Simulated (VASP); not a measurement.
# TePd (zincblende type) (F-43m) in VASP: a series of runs

The runs below take TePd (zincblende type) through single point, with PBE.

Program: VASP 6.6.1. These are calculated values, not measurements. Logs are shortened: lines on timing, memory, paths and dates and some standing lists are left out, and cuts for length are marked.

## Step 1: The cell of the first run

It takes space group F-43m (No. 216, cubic). The conventional cell has a = 6.051 Å, b = 6.051 Å, c = 6.051 Å, α = 90.00°, β = 90.00°, γ = 90.00°. Pd (site symmetry -43m) has 4 Te at 2.62 Å within 3.5 Å. Within 3.5 Å of Te (site symmetry -43m) lie 4 Pd at 2.62 Å.

## Step 2: Single point, PBE

The input, INCAR:

```
PREC = Accurate ; ENCUT = 500
EDIFF = 1E-6 ; ISMEAR = -5
SIGMA = 0.1 ; LREAL = False
LASPH = True ; NELM = 120
ALGO = Normal ; ISIF = 2
LWAVE = False ; LCHARG = False
GGA = PE ; NBANDS = 15
GGA_COMPAT = False
```

The input, KPOINTS:

```
regular mesh
0
Gamma
  11 11 11
```

The input, POSCAR:

```
TePd
1.0
    0.0000000000      3.0253959577      3.0253959577
    3.0253959577      0.0000000000      3.0253959577
    3.0253959577      3.0253959577      0.0000000000
Pd Te
1 1
Direct
    0.0000000000      0.0000000000      0.0000000000
    0.2500000000      0.2500000000      0.2500000000
```

Potentials or basis: VASP PAW PBE potentials, release 64 (Pd, Te).

The run is started by

```
$ cat potpaw_PBE.64/Pd/POTCAR potpaw_PBE.64/Te/POTCAR > POTCAR
$ mpirun -np 1 vasp_std > vasp.out
```

OUTCAR:

```text
PREC = Accurate
   ENCUT = 500
   EDIFF = 1E-6
   ISMEAR = -5
   LREAL = False
   LASPH = True
   NELM = 120
   ISIF = 2
   GGA = PE

 ion  position               nearest neighbor table
   1  0.000  0.000  0.000-   2 2.62   2 2.62   2 2.62   2 2.62
   2  0.250  0.250  0.250-   1 2.62   1 2.62   1 2.62   1 2.62

  LATTYP: Found a face centered cubic cell.
 ALAT       =     6.0507919154

  Lattice vectors:

 A1 = (   0.0000000000,   3.0253959577,   3.0253959577)
 A2 = (   3.0253959577,   0.0000000000,   3.0253959577)
 A3 = (   3.0253959577,   3.0253959577,   0.0000000000)

Analysis of symmetry for initial positions (statically):
=====================================================================
 Subroutine PRICEL returns:
 Original cell was already a primitive cell.

 Routine SETGRP: Setting up the symmetry group for a
 face centered cubic supercell.

 Subroutine GETGRP returns: Found 24 space group operations
 (whereof 24 operations were pure point group operations)
 out of a pool of 48 trial point group operations.

The static configuration has the point symmetry T_d .

Analysis of symmetry for dynamics (positions and initial velocities):
=====================================================================
 Subroutine PRICEL returns:
 Original cell was already a primitive cell.

 Routine SETGRP: Setting up the symmetry group for a
 face centered cubic supercell.

 Subroutine GETGRP returns: Found 24 space group operations
 (whereof 24 operations were pure point group operations)
 out of a pool of 48 trial point group operations.

The dynamic configuration has the point symmetry T_d .

 Subroutine INISYM returns: Found 24 space group operations
 (whereof 24 operations are pure point group operations),
 and found     1 'primitive' translations

----------------------------------------------------------------------------------------

                                     Primitive cell

  volume of cell :      55.3830

  direct lattice vectors                    reciprocal lattice vectors
     0.000000000  3.025395958  3.025395958    -0.165267623  0.165267623  0.165267623
     3.025395958  0.000000000  3.025395958     0.165267623 -0.165267623  0.165267623
     3.025395958  3.025395958  0.000000000     0.165267623  0.165267623 -0.165267623

  length of vectors
     4.278555995  4.278555995  4.278555995     0.286251921  0.286251921  0.286251921

  position of ions in fractional coordinates (direct lattice)
     0.000000000  0.000000000  0.000000000
     0.250000000  0.250000000  0.250000000

  ion indices of the primitive-cell ions
   primitive index   ion index
                 1           1
                 2           2

----------------------------------------------------------------------------------------

 KPOINTS: regular mesh

Automatic generation of k-mesh.
 Grid dimensions read from file:
 generate k-points for:   11   11   11

 Generating k-lattice:

  Cartesian coordinates                     Fractional coordinates (reciprocal lattice)
    -0.015024329  0.015024329  0.015024329     0.090909091  0.000000000  0.000000000
     0.015024329 -0.015024329  0.015024329     0.000000000  0.090909091  0.000000000
     0.015024329  0.015024329 -0.015024329     0.000000000  0.000000000  0.090909091

  Length of vectors
     0.026022902  0.026022902  0.026022902

  Shift w.r.t. Gamma in fractional coordinates (k-lattice)
     0.000000000  0.000000000  0.000000000

 TETIRR: Found    201 inequivalent tetrahedra from     7986

 Subroutine IBZKPT returns following result:
 ===========================================

 Found     56 irreducible k-points:

 Following reciprocal coordinates:
            Coordinates               Weight
  0.000000  0.000000  0.000000      1.000000
  0.090909  0.000000  0.000000      8.000000
  0.181818  0.000000  0.000000      8.000000
  0.272727  0.000000  0.000000      8.000000
  0.363636  0.000000  0.000000      8.000000
  0.454545  0.000000  0.000000      8.000000
[... 16 lines left out ...]
 -0.272727  0.181818  0.000000     24.000000
 -0.181818  0.181818  0.000000     12.000000
 [... further k-points ...]
   k-points           NKPTS =     56   k-points in BZ     NKDIM =     56   number of bands    NBANDS=     15
   number of dos      NEDOS =    301   number of ions     NIONS =      2
   total plane-waves  NPLWV =  32768
   dimension x,y,z NGX =    32 NGY =   32 NGZ =   32
   dimension x,y,z NGXF=    64 NGYF=   64 NGZF=   64
   ions per type =               1   1
   NGX,Y,Z   is equivalent  to a cutoff of  12.43, 12.43, 12.43 a.u.
   NGXF,Y,Z  is equivalent  to a cutoff of  24.87, 24.87, 24.87 a.u.
 SYSTEM =  unknown system
   PREC   = accura    normal or accurate (medium, high low for compatibility)
   ISTART =      0    job   : 0-new  1-cont  2-samecut
   ICHARG =      2    charge: 1-file 2-atom 10-const
   ISPIN  =      1    spin polarized calculation?
   LNONCOLLINEAR =      F non collinear calculations
   LSORBIT =      F    spin-orbit coupling
   LASPH  =      T    aspherical Exc in radial PAW
   ENCUT  =  500.0 eV  36.75 Ry    6.06 a.u.   7.80  7.80  7.80*2*pi/ulx,y,z
   NELM   =    120;   NELMIN=  2; NELMDL= -5     # of ELM steps
   EDIFF  = 0.1E-05   stopping-criterion for ELM
   LREAL  =      F    real-space projection
   EDIFFG = 0.1E-04   stopping-criterion for IOM
   NSW    =      0    number of steps for IOM
   IBRION =     -1    ionic relax: 0-MD 1-quasi-New 2-CG
   NFREE  =      0    steps in history (QN), initial steepest desc. (CG)
   ISIF   =      2    stress and relaxation
   ISYM   =      2    0-nonsym 1-usesym 2-fastsym
   POTIM  = 0.5000    time-step for ionic-motion
   TEBEG  =    0.0;   TEEND  =   0.0 temperature during run
   PSTRESS=    0.0 pullay stress
   NELECT =      16.0000    total number of electrons
   NUPDOWN=      -1.0000    fix difference up-down
   EMIN   =  10.00;   EMAX   =-10.00  energy-range for DOS
   EFERMI =   0.00;   METHOD = LEGACY
   ISMEAR =    -5;   SIGMA  =   0.10  broadening in eV -4-tet -1-fermi 0-gaus
   EFERMI_NEDOS =   21; number of points for ismear=-14 and -15
   IALGO  =     38    algorithm
   IMIX   =      4    mixing-type and parameters
     AMIX     =   0.40;   BMIX     =  1.00
     AMIX_MAG =   1.60;   BMIX_MAG =  1.00
  volume/ion in A,a.u.               =      27.69       186.87
  Fermi-wavevector in a.u.,A,eV,Ry     =   1.082238  2.045132 15.935662  1.171238
  Thomas-Fermi vector in A             =   2.218274
   LORBIT       =      0    0 simple, 1 ext, 2 COOP (PROOUT), +10 PAW based schemes
   GGA     = PE    functional components
   LHFCALC =     F    Hartree Fock is set to
   AEXX    =    0.0000 exact exchange contribution
   IVDW    =     0    specifies the selected vdW correction
   LEPSILON=     F    determine dielectric tensor
   LRPA    =     F    only Hartree local field effects (RPA)
 non-spin polarized calculation
 Fermi weights with tetrahedron method with Bloechl corrections
  energy-cutoff  :      500.00
  volume of cell :       55.38
 maximum number of plane-waves:      1419
   NGX = 15   NGY = 15   NGZ = 15

 number of electron      15.9999999 magnetization

 Free energy of the ion-electron system (eV)
  ---------------------------------------------------
  ext. energy  EPLUGINS =         0.00000000
  ---------------------------------------------------
  free energy    TOTEN  =        -8.68096634 eV

  energy without entropy =       -8.68096634  energy(sigma->0) =       -8.68096634

 E-fermi :   5.4951     XC(G=0):  -9.5725

 val. band max:        5.5681497743   @ k =   0.2727   0.1818   0.0909
 cond. band min:       5.4701735222   @ k =  -0.1818   0.1818   0.0000
 fundamental gap:     -0.0979762521
 Fermi energy:         5.4950667507

 k-point     1 :       0.0000    0.0000    0.0000
  band No.  band energies     occupation
      1      -6.5561      2.00000
      2       1.2256      2.00000
      3       1.2256      2.00000
      4       1.2256      2.00000
      5       2.8841      2.00000
      6       2.8841      2.00000
      7       7.6341      0.00000
      8       7.6341      0.00000
      9       7.6341      0.00000
     10       8.3282      0.00000
     11      11.6082      0.00000
     12      11.6082      0.00000
     13      11.6082      0.00000
     14      15.1316      0.00000
     15      16.7777      0.00000

 k-point     2 :       0.0909    0.0000    0.0000
  band No.  band energies     occupation
      1      -6.5059      2.00000
      2       1.1834      2.00000
      3       1.2487      2.00000
      4       1.2487      2.00000
      5       2.8769      2.00000
      6       2.8769      2.00000
      7       6.8813      0.00000
      8       7.5061      0.00000
      9       7.5061      0.00000
     10       8.8635      0.00000
     11      11.5784      0.00000
     12      11.7637      0.00000
     13      11.7637      0.00000
     14      15.5212      0.00000
     15      15.9489      0.00000

 k-point     3 :       0.1818    0.0000    0.0000
  band No.  band energies     occupation
      1      -6.3665      2.00000
      2       1.0820      2.00000
      3       1.3086      2.00000
      4       1.3086      2.00000
      5       2.8650      2.00000
      6       2.8650      2.00000
      7       5.7599      0.39751
      8       7.1900      0.00000
      9       7.1900      0.00000
     10       9.3125      0.00000
     11      11.8299      0.00000
     12      12.0967      0.00000
     13      12.0967      0.00000
     14      15.4940      0.00000
     15      15.4951      0.00000

 k-point     4 :       0.2727    0.0000    0.0000
  band No.  band energies     occupation
      1      -6.1723      2.00000
      2       0.9790      2.00000
      3       1.3814      2.00000
      4       1.3814      2.00000
      5       2.8702      2.00000
      6       2.8702      2.00000
      7       4.6593      2.06411
      8       6.8101      0.00000
      9       6.8101      0.00000
     10       9.4111      0.00000
     11      12.3297      0.00000
     12      12.3297      0.00000
     13      12.5805      0.00000
     14      15.1992      0.00000
     15      15.6124      0.00000
[... 307 lines left out ...]
 k-point    22 :      -0.3636    0.1818    0.0000
  band No.  band energies     occupation
      1      -5.7956      2.00000
      2       1.0958      2.00000
      3       1.3732      2.00000
      4       1.5650      2.00000
      5       2.8581      2.00000
      6       2.8896      2.00000
      7       3.4859      2.00000
      8       5.0185      2.09560
      9       6.0846      0.00000
     10      10.3701      0.00000
     11      11.7920      0.00000
     12      12.9451      0.00000
     13      14.0408      0.00000
     14      16.0096      0.00000
     15      16.2829      0.00000

 k-point    23 :      -0.2727    0.1818    0.0000
  band No.  band energies     occupation
      1      -5.9303      2.00000
      2       1.0247      2.00000
      3       1.3795      2.00000
      4       1.4992      2.00000
      5       2.8028      2.00000
      6       2.9535      2.00000
      7       4.0919      2.00000
      8       5.0801      2.02331
      9       6.5143      0.00000
     10      10.5308      0.00000
     11      11.8449      0.00000
     12      12.7500      0.00000
     13      12.8917      0.00000
     14      15.1100      0.00000
     15      16.9358      0.00000

 k-point    24 :      -0.1818    0.1818    0.0000
  band No.  band energies     occupation
      1      -6.1072      2.00000
      2       0.9914      2.00000
      3       1.3842      2.00000
      4       1.4171      2.00000
      5       2.7919      2.00000
      6       2.9377      2.00000
      7       4.8806      2.02035
      8       5.4702      0.71210
      9       6.9359      0.00000
     10      10.4103      0.00000
     11      11.8262      0.00000
     12      12.2605      0.00000
     13      12.4453      0.00000
     14      14.7303      0.00000
     15      16.8604      0.00000

 [... further k-points ...]

------------------------ aborting loop because EDIFF is reached ----------------------------------------

  FORCE on cell =-STRESS in cart. coord.  units (eV):
  Direction    XX          YY          ZZ          XY          YZ          ZX
  --------------------------------------------------------------------------------------
  -------------------------------------------------------------------------------------
  Total       -0.0802675     -0.0802675     -0.0802675      0.0000000      0.0000000      0.0000000
  in kB       -2.3220622     -2.3220622     -2.3220622      0.0000000      0.0000000      0.0000000
  external PRESSURE =      -2.3220622 kB  Pullay stress =       0.0000000 kB

 VOLUME and BASIS-vectors are now :
 -----------------------------------------------------------------------------
  energy-cutoff  :      500.00
  volume of cell :       55.38
      direct lattice vectors                 reciprocal lattice vectors
     0.000000000  3.025395958  3.025395958    -0.165267623  0.165267623  0.165267623
     3.025395958  0.000000000  3.025395958     0.165267623 -0.165267623  0.165267623
     3.025395958  3.025395958  0.000000000     0.165267623  0.165267623 -0.165267623

 POSITION                                       TOTAL-FORCE (eV/Angst)
 -----------------------------------------------------------------------------------
      0.00000      0.00000      0.00000         0.000000      0.000000      0.000000
      1.51270      1.51270      1.51270        -0.000000     -0.000000     -0.000000
 -----------------------------------------------------------------------------------
    total drift:                               -0.000000     -0.000000     -0.000000

  FREE ENERGIE OF THE ION-ELECTRON SYSTEM (eV)
  ---------------------------------------------------
  free  energy   TOTEN  =        -8.6809663377 eV

  energy  without entropy=       -8.6809663377  energy(sigma->0) =       -8.68096634
```

Wall time 32 s (1 thread of Intel Xeon (Emerald Rapids), shared host); peak memory 0.2 GiB.

What came out:

| Quantity | Value |
| --- | --- |
| Free energy | -8.6810 eV |
| Pressure | -0.2 GPa |
| Band gap on the k mesh | zero (bands 8 and 9 overlap by 3.17 eV) |

Levels at points of the mesh, in eV from the Fermi level:
```csv
k point,band 5,band 6,band 7,band 8,band 9,band 10,band 11,band 12
"(0.00, 0.00, 0.00)",-2.61,-2.61,2.14,2.14,2.14,2.83,6.11,6.11
```

Caveat: spin-orbit coupling is left out, which moves the levels of the heavy elements; tetrahedron occupations give inexact forces and stress in metals.

## Step 3: Single point, PBE

The input, INCAR:

```
  PREC = Accurate
  ENCUT = 500
  EDIFF = 1E-6
  ISMEAR = 0
  SIGMA = 0.05
  LREAL = False
  LASPH = True
  NELM = 120
  ALGO = Normal
  ISIF = 2
  LWAVE = False
  LCHARG = False
  GGA = PE
  NBANDS = 15
  GGA_COMPAT = False
```

The input, KPOINTS:

```
Automatic mesh
0
Gamma
  11 11 11
```

POSCAR is that of step 2.

Potentials or basis: VASP PAW PBE potentials, release 64 (Pd, Te).

The run is started by

```
$ cat potpaw_PBE.64/Pd/POTCAR potpaw_PBE.64/Te/POTCAR > POTCAR
$ mpirun -np 1 vasp_std > vasp.out
```

Wall time 36 s (1 thread of Intel Xeon (Emerald Rapids), shared host); peak memory 0.2 GiB.

The run converged. Its results:

| Item | Value |
| --- | --- |
| Free energy | -8.6787 eV |
| Pressure | -0.2 GPa |
| Band gap on the k mesh | zero (bands 8 and 9 overlap by 3.17 eV) |

Levels at points of the mesh, in eV from the Fermi level:
```
           k point  band 6  band 7  band 8  band 9  band 10  band 11
(0.00, 0.00, 0.00)   -2.59    2.16    2.16    2.16     2.86     6.14
```

Caveat: spin-orbit coupling is left out, which moves the levels of the heavy elements.

## Step 4: Single point, PBE

The input, INCAR:

```
  PREC = Accurate
  ENCUT = 500
  EDIFF = 1E-6
  ISMEAR = 1
  SIGMA = 0.15
  LREAL = F
  LASPH = T
  NELM = 120
  ALGO = Normal
  ISIF = 2
  LWAVE = F
  LCHARG = F
  GGA = PE
  NBANDS = 15
  GGA_COMPAT = F
```

KPOINTS is that of step 3.

POSCAR is that of step 3.

The run is started by

```
$ cat potpaw_PBE.64/Pd/POTCAR potpaw_PBE.64/Te/POTCAR > POTCAR
$ mpirun -np 1 vasp_std > vasp.out
```

Run time: 36 s. Hardware: 1 thread of Intel Xeon 8481C, shared host; peak memory 0.2 GiB.

Results (log left out):

```
Free energy            : -8.6778 eV
Pressure               : -0.2 GPa
Band gap on the k mesh : zero (bands 8 and 9 overlap by 3.17 eV)
```

Levels at points of the mesh, in eV from the Fermi level:
```csv
k point,band 5,band 6,band 7,band 8,band 9,band 10,band 11,band 12
"(0.00, 0.00, 0.00)",-2.59,-2.59,2.16,2.16,2.16,2.85,6.13,6.13
```

Caveat: spin-orbit coupling is left out, which moves the levels of the heavy elements.

## Step 5: Summary

```csv
smearing,gap on the mesh (eV),pressure (GPa)
tetrahedron,none,-0.2
gaussian 0.05 eV,none,-0.2
methfessel-paxton 0.15 eV,none,-0.2
```

Alike in all rows: task single point; level PBE; potentials or basis VASP PAW PBE potentials, release 64 (Pd, Te); no spin polarisation; cell as given; k mesh 11 × 11 × 11; cutoff (eV) 500.

Caveats: spin-orbit coupling is left out, which moves the levels of the heavy elements; tetrahedron occupations give inexact forces and stress in metals (at least some runs).

Total energies depend on the potentials used, so only differences within one code and one set of settings carry meaning.
